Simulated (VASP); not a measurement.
These are PBEsol GGA, VASP's PBE PAW potentials (set 64) (plane waves; VASP) values and carry that method's errors.

Input for VASP

KPOINTS:
```
Automatic mesh
0
Gamma
8 8 8
0 0 0
```

**INCAR**
```
SYSTEM = Be2C
PREC = Accurate
ENCUT = 520
EDIFF = 1E-6
NELM = 100
ALGO = Normal
LREAL = .FALSE.
LASPH = .TRUE.
ISMEAR = 0
SIGMA = 0.05
GGA = PS
LWAVE = .FALSE.
LCHARG = .FALSE.
IBRION = 2
ISIF = 3
NSW = 60
EDIFFG = -0.02
```

File POSCAR:
```
Be2C
1
   -0.0000000000     2.1548231991     2.1548231991
    2.1548231991     0.0000000000     2.1548231991
    2.1548231991     2.1548231991    -0.0000000000
Be C
2 1
Direct
  0.2500000000   0.2500000000   0.2500000000
  0.7500000000   0.7500000000   0.7500000000
  1.0000000000   0.0000000000   0.0000000000
```

POTCAR, in this order: Be C (PBE.64 set). Program: vasp_std.

Output

OSZICAR:
```
       N       E                     dE             d eps       ncg     rms          rms(c)
DAV:   1     0.529671616986E+01    0.52967E+01   -0.42172E+03   464   0.937E+02
DAV:   2    -0.190830838527E+02   -0.24380E+02   -0.22567E+02   768   0.127E+02
DAV:   3    -0.194666865938E+02   -0.38360E+00   -0.37359E+00   568   0.172E+01
DAV:   4    -0.194678970900E+02   -0.12105E-02   -0.12105E-02   736   0.103E+00
DAV:   5    -0.194678976043E+02   -0.51426E-06   -0.51426E-06   544   0.158E-02    0.528E+00
DAV:   6    -0.184799598344E+02    0.98794E+00   -0.39266E+00   512   0.111E+01    0.217E+00
DAV:   7    -0.184238493414E+02    0.56110E-01   -0.15482E-01   600   0.294E+00    0.124E+00
DAV:   8    -0.184112065208E+02    0.12643E-01   -0.99117E-03   464   0.123E+00    0.145E-01
DAV:   9    -0.184112206900E+02   -0.14169E-04   -0.71002E-05   760   0.884E-02    0.114E-01
DAV:  10    -0.184112441060E+02   -0.23416E-04   -0.10030E-04   544   0.691E-02    0.134E-02
DAV:  11    -0.184112397590E+02    0.43470E-05   -0.13907E-05   560   0.229E-02    0.564E-03
DAV:  12    -0.184112392372E+02    0.52184E-06   -0.35074E-06   496   0.122E-02
   1 F= -.18411239E+02 E0= -.18411239E+02  d E =-.184112E+02
       N       E                     dE             d eps       ncg     rms          rms(c)
DAV:   1    -0.184116828507E+02   -0.44309E-03   -0.69028E-03   544   0.782E-01    0.897E-02
DAV:   2    -0.184114548901E+02    0.22796E-03   -0.91241E-04   472   0.193E-01    0.242E-02
DAV:   3    -0.184114457122E+02    0.91779E-05   -0.59063E-05   624   0.597E-02    0.717E-03
DAV:   4    -0.184114434766E+02    0.22356E-05   -0.16658E-06   304   0.998E-03    0.192E-03
DAV:   5    -0.184114431665E+02    0.31010E-06   -0.26978E-07   232   0.374E-03
   2 F= -.18411443E+02 E0= -.18411443E+02  d E =-.203929E-03
```

### OUTCAR
```
------------------------ aborting loop because EDIFF is reached ----------------------------------------
  FORCE on cell =-STRESS in cart. coord.  units (eV):
  Direction    XX          YY          ZZ          XY          YZ          ZX
  --------------------------------------------------------------------------------------
  Total       -0.0257969     -0.0257969     -0.0257969      0.0000000      0.0000000     -0.0000000
  in kB       -2.0548239     -2.0548239     -2.0548239      0.0000000      0.0000000     -0.0000000
  external PRESSURE =      -2.0548239 kB  Pullay stress =       0.0000000 kB
  volume of cell :       20.11
      direct lattice vectors                 reciprocal lattice vectors
     0.000000000  2.158527366  2.158527366    -0.231639407  0.231639407  0.231639407
     2.158527366 -0.000000000  2.158527366     0.231639407 -0.231639407  0.231639407
     2.158527366  2.158527366  0.000000000     0.231639407  0.231639407 -0.231639407
  FREE ENERGIE OF THE ION-ELECTRON SYSTEM (eV)
  ---------------------------------------------------
  free  energy   TOTEN  =       -18.4114431665 eV

  energy  without entropy=      -18.4114431665  energy(sigma->0) =      -18.41144317

 reached required accuracy - stopping structural energy minimisation
```
(Selected blocks of OUTCAR.)

CONTCAR:
```
Be2C
   1.00000000000000
     0.0000000000000000    2.1585273663735651    2.1585273663735651
     2.1585273663735651   -0.0000000000000000    2.1585273663735651
     2.1585273663735651    2.1585273663735651    0.0000000000000000
  Be              C
     2     1
Direct
     0.2500000000000000    0.2500000000000000    0.2500000000000000
     0.7500000000000000    0.7500000000000000    0.7500000000000000
     1.0000000000000000    0.0000000000000000    1.0000000000000000
```

The compound is Be2C in the antifluorite structure. This run relaxes it. Symmetry was kept, so distortions that lower it aren't found. The start is the result of an earlier pass.
